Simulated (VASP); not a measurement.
Calculation: PBE GGA, VASP's PBE PAW potentials (set 64) (plane waves; VASP).

A VASP calculation is set up with these files.

File KPOINTS:
```
Regular mesh
0
G
5 5 3
```

INCAR:
```
SYSTEM = MnSb
PREC = Accurate; ENCUT = 400; LREAL = .FALSE.
LASPH = .TRUE.
EDIFF = 1E-6; NELM = 100; ALGO = Normal
LMAXMIX = 4
ISMEAR = 1; SIGMA = 0.1
GGA = PE
MAGMOM = 2*3.6 2*0.0
ISPIN = 2
ISIF = 2
LWAVE = .FALSE.; LCHARG = .FALSE.; LORBIT = 10
```

**POSCAR**
```
MnSb
1
    2.0604710000    -3.6100190000     0.0000000000
    2.0604710000     3.6100190000     0.0000000000
    0.0000000000     0.0000000000     5.9004630000
Mn Sb
2 2
Direct
  0.0000000000   0.0000000000   0.5000000000
  0.0000000000   0.0000000000   0.0000000000
  0.3333330000   0.6666670000   0.2500000000
  0.6769530000   0.3436190000   0.7500000000
```

POTCAR, in this order: Mn_pv Sb (PBE.64 set). Program: vasp_std.

Output

### OUTCAR
```
 ion  position               nearest neighbor table
   1  0.000  0.000  0.500-   4 2.77   3 2.81   3 2.81   3 2.82   4 2.82   4 2.84   2 2.95   2 2.95
  LATTYP: Found a base centered orthorhombic cell.
 ALAT       =     4.1209420000
 B/A-ratio  =     1.7520358209
 C/A-ratio  =     1.4318238403
 Subroutine PRICEL returns:
 Original cell was already a primitive cell.
 Subroutine GETGRP returns: Found  2 space group operations
The static configuration has the point symmetry C_1 .
 The point group associated with its full space group is C_1h.
The dynamic configuration has the point symmetry C_1 .
The overall configuration has the point symmetry C_1 .
 Subroutine INISYM returns: Found  2 space group operations
 Subroutine IBZKPT returns following result:
 Found     26 irreducible k-points:

 Following reciprocal coordinates:
            Coordinates               Weight
  0.000000  0.000000  0.000000      1.000000
  0.200000 -0.000000  0.000000      2.000000
 -0.000000  0.200000  0.000000      2.000000
  0.400000  0.000000  0.000000      2.000000
  0.000000  0.400000  0.000000      2.000000
  0.200000  0.200000  0.000000      2.000000
  0.400000  0.200000  0.000000      2.000000
  0.200000  0.400000  0.000000      2.000000
 -0.400000  0.200000  0.000000      2.000000
  0.200000 -0.400000  0.000000      2.000000
 -0.200000  0.200000  0.000000      2.000000
  0.400000  0.400000  0.000000      2.000000
 -0.400000  0.400000  0.000000      2.000000
  0.000000  0.000000  0.333333      2.000000
  0.200000 -0.000000  0.333333      4.000000
 -0.000000  0.200000 -0.333333      4.000000
  0.400000  0.000000  0.333333      4.000000
  0.000000  0.400000 -0.333333      4.000000
  0.200000  0.200000  0.333333      4.000000
  0.400000  0.200000  0.333333      4.000000
  0.200000  0.400000 -0.333333      4.000000
 -0.400000  0.200000  0.333333      4.000000
  0.200000 -0.400000 -0.333333      4.000000
 -0.200000  0.200000  0.333333      4.000000
  0.400000  0.400000  0.333333      4.000000
 -0.400000  0.400000  0.333333      4.000000
   k-points           NKPTS =     26   k-points in BZ     NKDIM =     26   number of bands    NBANDS=     26
   number of dos      NEDOS =    301   number of ions     NIONS =      4
   total plane-waves  NPLWV =  31360
   dimension x,y,z NGX =    28 NGY =   28 NGZ =   40
   dimension x,y,z NGXF=    56 NGYF=   56 NGZF=   80
   ions per type =               2   2
   PREC   = accura    normal or accurate (medium, high low for compatibility)
   ISTART =      0    job   : 0-new  1-cont  2-samecut
   ICHARG =      2    charge: 1-file 2-atom 10-const
   ISPIN  =      2    spin polarized calculation?
   LNONCOLLINEAR =      F non collinear calculations
   LSORBIT =      F    spin-orbit coupling
   INIWAV =      1    electr: 0-lowe 1-rand  2-diag
   ENCUT  =  400.0 eV  29.40 Ry    5.42 a.u.   6.78  6.78  9.62*2*pi/ulx,y,z
   NELM   =    100;   NELMIN=  2; NELMDL= -5     # of ELM steps
   EDIFF  = 0.1E-05   stopping-criterion for ELM
   LREAL  =      F    real-space projection
   NLSPLINE    = F    spline interpolate recip. space projectors
   LMAXMIX     =    4 max onsite mixed and CHGCAR
   VOSKOWN=      0    Vosko Wilk Nusair interpolation
   EDIFFG = 0.1E-04   stopping-criterion for IOM
   NSW    =      0    number of steps for IOM
   NBLOCK =      1;   KBLOCK =      1    inner block; outer block
   IBRION =     -1    ionic relax: 0-MD 1-quasi-New 2-CG
   NFREE  =      0    steps in history (QN), initial steepest desc. (CG)
   ISIF   =      2    stress and relaxation
   ISYM   =      2    0-nonsym 1-usesym 2-fastsym
   TEIN   =    0.0    initial temperature
   TEBEG  =    0.0;   TEEND  =   0.0 temperature during run
   SMASS  =  -3.00    Nose mass-parameter (am)
...
```

### OSZICAR
```
       N       E                     dE             d eps       ncg     rms          rms(c)
DAV:   1     0.262752802418E+03    0.26275E+03   -0.16977E+04  3192   0.113E+03
DAV:   2    -0.132454484230E+02   -0.27600E+03   -0.26586E+03  2828   0.335E+02
DAV:   3    -0.278533013246E+02   -0.14608E+02   -0.14161E+02  3178   0.835E+01
DAV:   4    -0.281816221819E+02   -0.32832E+00   -0.32695E+00  3014   0.120E+01
DAV:   5    -0.281878852268E+02   -0.62630E-02   -0.62622E-02  3066   0.203E+00    0.143E+01
DAV:   6    -0.296909085590E+02   -0.15030E+01   -0.33596E+01  2910   0.556E+01    0.218E+01
DAV:   7    -0.261093577553E+02    0.35816E+01   -0.13316E+01  2794   0.396E+01    0.612E+00
DAV:   8    -0.262547381194E+02   -0.14538E+00   -0.78526E-01  2830   0.483E+00    0.309E+00
DAV:   9    -0.262575264865E+02   -0.27884E-02   -0.19928E-01  2924   0.367E+00    0.156E+00
DAV:  10    -0.262636504575E+02   -0.61240E-02   -0.22887E-02  2882   0.856E-01    0.973E-01
DAV:  11    -0.262657499699E+02   -0.20995E-02   -0.42686E-03  3144   0.519E-01    0.467E-01
DAV:  12    -0.262664354929E+02   -0.68552E-03   -0.20126E-03  3114   0.387E-01    0.155E-01
DAV:  13    -0.262664085848E+02    0.26908E-04   -0.39374E-04  2974   0.150E-01    0.939E-02
DAV:  14    -0.262664375900E+02   -0.29005E-04   -0.11716E-04  3004   0.942E-02    0.292E-02
DAV:  15    -0.262664395335E+02   -0.19434E-05   -0.10558E-05  2802   0.248E-02    0.179E-02
DAV:  16    -0.262664402009E+02   -0.66749E-06   -0.15019E-06  1718   0.118E-02
   1 F= -.26266440E+02 E0= -.26266945E+02  d E =0.151420E-02  mag=     7.0756
```

OUTCAR:
```
------------------------ aborting loop because EDIFF is reached ----------------------------------------
  FORCE on cell =-STRESS in cart. coord.  units (eV):
  Direction    XX          YY          ZZ          XY          YZ          ZX
  --------------------------------------------------------------------------------------
  Total       -1.2679785     -1.7552226     -2.4620124      0.1547163      0.0000000      0.0000000
  in kB      -23.1435712    -32.0369156    -44.9374823      2.8239346      0.0000000      0.0000000
  external PRESSURE =     -33.3726564 kB  Pullay stress =       0.0000000 kB
  volume of cell :       87.78
      direct lattice vectors                 reciprocal lattice vectors
     2.060471000 -3.610019000  0.000000000     0.242662964 -0.138503426  0.000000000
     2.060471000  3.610019000  0.000000000     0.242662964  0.138503426  0.000000000
     0.000000000  0.000000000  5.900463000     0.000000000  0.000000000  0.169478226
 POSITION                                       TOTAL-FORCE (eV/Angst)
 -----------------------------------------------------------------------------------
      0.00000      0.00000      2.95023         0.112185      0.004797     -0.005387
      0.00000      0.00000      0.00000         0.112185      0.004797      0.005387
      2.06047      1.20334      1.47512         0.004181      0.043619      0.000000
      2.10286     -1.20334      4.42535        -0.228552     -0.053213      0.000000
 -----------------------------------------------------------------------------------
    total drift:                               -0.000025      0.000056      0.000000
  FREE ENERGIE OF THE ION-ELECTRON SYSTEM (eV)
  ---------------------------------------------------
  free  energy   TOTEN  =       -26.2664402009 eV

  energy  without entropy=      -26.2679544043  energy(sigma->0) =      -26.26694494

 total charge

# of ion       s       p       d       tot
------------------------------------------
    1        0.270   6.203   5.012  11.486
    2        0.270   6.203   5.012  11.486
    3        1.148   1.261   0.038   2.446
    4        1.148   1.261   0.038   2.447
--------------------------------------------------
tot          2.836  14.929  10.100  27.865

 magnetization (x)

# of ion       s       p       d       tot
------------------------------------------
    1        0.040   0.029   3.475   3.544
    2        0.040   0.029   3.475   3.544
    3        0.018  -0.138   0.006  -0.114
    4        0.018  -0.138   0.006  -0.114
--------------------------------------------------
tot          0.116  -0.219   6.962   6.859
```
(Selected blocks of OUTCAR.)

### OUTCAR
```
 val. band max:        7.4149978989   @ k =   0.4000   0.0000   0.3333

 cond. band min:       7.5062850697   @ k =  -0.2000   0.2000   0.3333


 Fermi energy:         7.4510221969

 spin component 1

 k-point     1 :       0.0000    0.0000    0.0000
  band No.  band energies     occupation
      1     -42.6020      1.00000
      2     -42.5959      1.00000
      3     -42.5918      1.00000
      4     -42.5855      1.00000
      5     -42.4141      1.00000
      6     -42.3509      1.00000
      7      -3.9604      1.00000
      8      -1.1601      1.00000
      9       1.8645      1.00000
     10       3.6075      1.00000
     11       3.6372      1.00000
     12       4.1628      1.00000
     13       4.4843      1.00000
     14       4.5003      1.00000
     15       4.7450      1.00000
     16       4.7635      1.00000
     17       5.4162      1.00000
     18       5.4217      1.00000
     19       6.6590      1.00000
     20       7.9352     -0.00000
     21       8.0923     -0.00000
     22       9.6421      0.00000
     23       9.7428      0.00000
     24       9.9140      0.00000
     25      10.5495      0.00000
     26      11.6404      0.00000

 k-point     2 :       0.2000   -0.0000    0.0000
  band No.  band energies     occupation
      1     -42.6020      1.00000
      2     -42.5961      1.00000
      3     -42.5919      1.00000
      4     -42.5860      1.00000
      5     -42.4136      1.00000
      6     -42.3508      1.00000
      7      -3.5444      1.00000
      8      -1.1420      1.00000
      9       2.3508      1.00000
     10       3.6001      1.00000
     11       3.7015      1.00000
     12       3.9973      1.00000
     13       4.3272      1.00000
     14       4.4128      1.00000
     15       4.5562      1.00000
     16       4.8435      1.00000
     17       5.3564      1.00000
     18       5.4133      1.00000
     19       6.0165      1.00000
     20       6.5603      1.00000
...
```

The moments were started parallel, and other spin orders were not tried in this run. Unless said otherwise, spin-orbit coupling is left out, though it shifts the bands of the heavy elements here.

The compound is MnSb in the NiAs type structure. The cell was not relaxed at this level, atoms are displaced from their ideal sites. The k-mesh is coarse (spacing up to 0.35 per Å, 2π included), so the numbers may not be converged in it. The run is one of a series of settings (KPOINTS 5×5×3 Γ-centred mesh against the base run), some of them coarse on purpose.
